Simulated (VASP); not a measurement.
Data:

```xyz
16
Lattice="3.5732 0.0000 0.0000 0.0000 2.5267 0.0000 0.0000 0.0000 25.1329" Properties=species:S:1:pos:R:3 pbc="T T T"
C      0.4467     0.0000    16.9881
C      1.3400     1.2633    16.9881
C      2.2333     1.2633    15.7248
C      3.1266     0.0000    15.7248
C      0.4467     0.0000    14.4615
C      1.3400     1.2633    14.4615
C      2.2333     1.2633    13.1981
C      3.1266     0.0000    13.1981
C      0.4467     0.0000    11.9348
C      1.3400     1.2633    11.9348
C      2.2333     1.2633    10.6715
C      3.1266     0.0000    10.6715
C      0.4467     0.0000     9.4081
C      1.3400     1.2633     9.4081
C      2.2333     1.2633     8.1448
C      3.1266     0.0000     8.1448
```

The numbers are results of PBE GGA, VASP's PBE PAW potentials (set 64) (plane waves; VASP), not measurements. Numerical set-up: PREC = Normal, EDIFF = 1E-5, 450 eV cut-off, 8×11×1 Γ-centred mesh, first-order Methfessel-Paxton smearing of 0.10 eV, potentials C.

**Question.** The ions are relaxed. Predict the relaxed structure.

**Answer.** 
```xyz
16
Lattice="3.5732 0.0000 0.0000 0.0000 2.5267 0.0000 0.0000 0.0000 25.1329" Properties=species:S:1:pos:R:3 pbc="T T T"
C      0.5537     0.0000    16.8176
C      1.2329     1.2633    16.8176
C      2.2682     1.2633    15.7593
C      3.0916     0.0000    15.7593
C      0.4495     0.0000    14.4590
C      1.3371     1.2633    14.4590
C      2.2352     1.2633    13.2000
C      3.1247     0.0000    13.2000
C      0.4486     0.0000    11.9330
C      1.3380     1.2633    11.9330
C      2.2361     1.2633    10.6739
C      3.1237     0.0000    10.6739
C      0.4816     0.0000     9.3736
C      1.3050     1.2633     9.3736
C      2.3404     1.2633     8.3154
C      3.0195     0.0000     8.3154
```

**Question.** How much energy does the relaxation gain?

**Answer.** The energy (σ→0) changes by -112.2 meV/atom, in 19 ionic steps.

The cell is a thin slab with vacuum, built from C (diamond): (110) face.
